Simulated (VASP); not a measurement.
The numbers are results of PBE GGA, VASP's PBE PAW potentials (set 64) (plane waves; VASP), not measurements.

VASP ran on this input.

**POSCAR**
```
Co16HO
1
    4.9845328856     0.0000000000     0.0000000000
    2.4922664428     4.3167325746     0.0000000000
    0.0000000000     0.0000000000    19.8989827693
Co O H
16 1 1
Direct
  0.8332642078   0.3334705844   0.3490493464
  0.3333330000   0.3333330000   0.3491813658
  0.8332642078   0.8332642078   0.3490493464
  0.3334705844   0.8332642078   0.3490493464
  0.0000000000   0.0000000000   0.4482519030
  0.4998097192   0.0003805616   0.4479467468
  0.0003805616   0.4998097192   0.4479467468
  0.4998097192   0.4998097192   0.4479467468
  0.8334729453   0.3330531093   0.5517609684
  0.3333330000   0.3333330000   0.5508413708
  0.8334729453   0.8334729453   0.5517609684
  0.3330531093   0.8334729453   0.5517609684
  0.0000000000   0.0000000000   0.6496080228
  0.5092201899   0.9815596203   0.6495589474
  0.9815596203   0.5092201899   0.6495589474
  0.5092201899   0.5092201899   0.6495589474
  0.3333330000   0.3333330000   0.7127296143
  0.3333330000   0.3333330000   0.7614376964
```

**INCAR**
```
PREC=Normal
ALGO=Normal   # blocked Davidson
LASPH=.TRUE.   # aspherical one-centre terms
DIPOL=0.5 0.5 0.5
IDIPOL=3
LDIPOL=.TRUE.
SIGMA=0.1
ISPIN=2   # spin-polarised
NELMIN=4
ENCUT=400   # plane-wave cut-off (eV)
LWAVE=.FALSE.
LREAL=.FALSE.   # projection in real space or not
GGA=PE   # PBE
LVHAR=.TRUE.
LCHARG=.FALSE.
ISMEAR=1   # Methfessel-Paxton
SYSTEM=Co16HO
MAGMOM=1.8 1.8 1.8 1.8 1.8 1.8 1.8 1.8 1.8 1.8 1.8 1.8 1.8 1.8 1.8 1.8 0.0 0.0
LMAXMIX=4   # l cut-off of mixed one-centre charges
LORBIT=11
NELM=100
EDIFF=1E-6   # SCF stop (eV)
```

KPOINTS:
```
Regular mesh
0
G
 6 6 1
```

POTCAR, in this order: Co O H (PBE.64 set). Program: vasp_std. Read from the step before: WAVECAR.

The resulting files:

OSZICAR:
```
       N       E                     dE             d eps       ncg     rms          rms(c)
DAV:   1    -0.117947204794E+03   -0.11795E+03   -0.30481E-07  1832   0.852E-03    0.620E-03
DAV:   2    -0.117947221572E+03   -0.16778E-04   -0.35390E-05  3160   0.907E-02    0.542E-02
DAV:   3    -0.117947205614E+03    0.15958E-04   -0.46010E-05  2968   0.916E-02    0.195E-02
DAV:   4    -0.117947204417E+03    0.11965E-05   -0.35651E-06  1776   0.255E-02    0.304E-03
DAV:   5    -0.117947204582E+03   -0.16476E-06   -0.20610E-07  1680   0.598E-03
   1 F= -.11794720E+03 E0= -.11794814E+03  d E =0.280619E-02  mag=    27.4501
```

**OUTCAR**
```
------------------------ aborting loop because EDIFF is reached ----------------------------------------
  FORCE on cell =-STRESS in cart. coord.  units (eV):
  Direction    XX          YY          ZZ          XY          YZ          ZX
  --------------------------------------------------------------------------------------
  Total       -2.8573081     -2.8573087     -0.1047520      0.0000000      0.0000000      0.0000000
  in kB      -10.6919560    -10.6919584     -0.3919788      0.0000000      0.0000000      0.0000000
  external PRESSURE =      -7.2586311 kB  Pullay stress =       0.0000000 kB
  volume of cell :      428.16
      direct lattice vectors                 reciprocal lattice vectors
     4.984532886  0.000000000  0.000000000     0.200620604 -0.115828347  0.000000000
     2.492266443  4.316732575  0.000000000     0.000000000  0.231656695  0.000000000
     0.000000000  0.000000000 19.898982769     0.000000000  0.000000000  0.050253825
 POSITION                                       TOTAL-FORCE (eV/Angst)
 -----------------------------------------------------------------------------------
      4.98453      1.43950      6.94573         0.000000     -0.004496      0.157442
      2.49226      1.43891      6.94835         0.000000     -0.000000      0.155290
      6.23015      3.59698      6.94573         0.003894      0.002248      0.157442
      3.73891      3.59698      6.94573        -0.003894      0.002248      0.157442
      0.00000      0.00000      8.91976         0.000000     -0.000000     -0.186467
      2.49227      0.00164      8.91368         0.000000     -0.011630     -0.209766
      1.24756      2.15754      8.91368        -0.010072      0.005815     -0.209766
      3.73698      2.15754      8.91368         0.010072      0.005815     -0.209766
      4.98453      1.43770     10.97948         0.000000     -0.058017     -0.086252
      2.49226      1.43891     10.96118         0.000000     -0.000000     -0.082870
      6.23171      3.59788     10.97948         0.050244      0.029008     -0.086252
      3.73735      3.59788     10.97948        -0.050244      0.029008     -0.086252
      0.00000      0.00000     12.92654         0.000000     -0.000000     -0.525131
      4.98453      4.23713     12.92556         0.000000      0.262795      0.143465
      6.16173      2.19817     12.92556         0.227588     -0.131398      0.143465
      3.80734      2.19817     12.92556        -0.227588     -0.131398      0.143465
      2.49226      1.43891     14.18259         0.000000     -0.000000      0.483509
      2.49226      1.43891     15.15184         0.000000      0.000000      0.141003
 -----------------------------------------------------------------------------------
    total drift:                                0.002478      0.001429     -0.012500
  FREE ENERGIE OF THE ION-ELECTRON SYSTEM (eV)
  ---------------------------------------------------
  free  energy   TOTEN  =      -117.9472045822 eV

  energy  without entropy=     -117.9500107709  energy(sigma->0) =     -117.94813998

 total charge

# of ion       s       p       d       tot
------------------------------------------
    1        0.485   0.409   7.235   8.128
    2        0.486   0.411   7.234   8.131
    3        0.485   0.409   7.235   8.128
    4        0.485   0.409   7.235   8.128
    5        0.489   0.524   7.252   8.265
    6        0.490   0.523   7.259   8.271
    7        0.490   0.523   7.259   8.271
    8        0.490   0.523   7.259   8.271
    9        0.493   0.534   7.267   8.294
   10        0.489   0.513   7.249   8.251
   11        0.493   0.534   7.267   8.294
   12        0.493   0.534   7.267   8.294
   13        0.479   0.401   7.275   8.155
   14        0.476   0.489   7.285   8.250
   15        0.476   0.489   7.285   8.250
   16        0.476   0.489   7.285   8.250
   17        1.574   3.578   0.000   5.152
   18        0.617   0.118   0.000   0.735
--------------------------------------------------
tot          9.963  11.410 116.147 137.520

 magnetization (x)

# of ion       s       p       d       tot
------------------------------------------
    1       -0.010  -0.039   1.800   1.751
    2       -0.010  -0.043   1.811   1.758
    3       -0.010  -0.039   1.800   1.751
    4       -0.010  -0.039   1.800   1.751
    5       -0.012  -0.048   1.775   1.715
    6       -0.013  -0.051   1.774   1.710
    7       -0.013  -0.051   1.774   1.710
    8       -0.013  -0.051   1.774   1.710
    9       -0.013  -0.048   1.733   1.671
   10       -0.010  -0.054   1.822   1.758
   11       -0.013  -0.048   1.733   1.671
   12       -0.013  -0.048   1.733   1.671
   13       -0.012  -0.044   1.829   1.772
   14       -0.014  -0.040   1.784   1.730
   15       -0.014  -0.040   1.784   1.730
   16       -0.014  -0.040   1.784   1.730
   17        0.014   0.078   0.000   0.092
   18        0.007   0.001   0.000   0.008
--------------------------------------------------
tot         -0.175  -0.644  28.508  27.689
```
(Selected blocks of OUTCAR.)

File OUTCAR:
```
 val. band max:        2.0793601589   @ k =   0.1667   0.0000   0.0000

 cond. band min:       2.0817245087   @ k =   0.5000   0.1667   0.0000


 Fermi energy:         2.0806302671

 spin component 1

 k-point     1 :       0.0000    0.0000    0.0000
  band No.  band energies     occupation
      1     -19.3847      1.00000
      2      -7.9265      1.00000
      3      -6.3698      1.00000
      4      -5.0102      1.00000
      5      -4.1478      1.00000
      6      -4.1470      1.00000
      7      -3.5202      1.00000
      8      -3.1727      1.00000
      9      -2.9911      1.00000
     10      -2.9868      1.00000
     11      -2.9868      1.00000
     12      -2.8507      1.00000
     13      -2.8507      1.00000
     14      -2.8405      1.00000
     15      -2.6853      1.00000
     16      -2.6853      1.00000
     17      -2.6327      1.00000
     18      -2.3210      1.00000
     19      -2.3209      1.00000
     20      -2.2588      1.00000
     21      -2.1377      1.00000
     22      -2.0024      1.00000
     23      -2.0024      1.00000
     24      -1.9390      1.00000
     25      -1.9390      1.00000
     26      -1.9332      1.00000
     27      -1.5123      1.00000
     28      -1.5123      1.00000
     29      -1.3920      1.00000
     30      -0.8314      1.00000
     31      -0.8068      1.00000
     32      -0.8068      1.00000
     33      -0.7975      1.00000
     34      -0.7072      1.00000
     35      -0.6716      1.00000
     36      -0.6716      1.00000
     37      -0.6599      1.00000
     38      -0.6599      1.00000
     39      -0.6578      1.00000
     40      -0.6047      1.00000
     41      -0.6047      1.00000
     42      -0.4676      1.00000
     43      -0.4676      1.00000
     44      -0.4503      1.00000
     45      -0.3442      1.00000
     46      -0.3442      1.00000
     47      -0.1616      1.00000
     48      -0.1380      1.00000
     49      -0.1380      1.00000
...
```

The run did not end as a converged relaxation.  At this cut-off the stress carries a Pulay error, which pulls relaxed volumes low. The moments were started parallel, and other spin orders were not tried in this run.

The cell is a thin slab with vacuum, built from Co (hcp): (001) face, OH adsorbed.
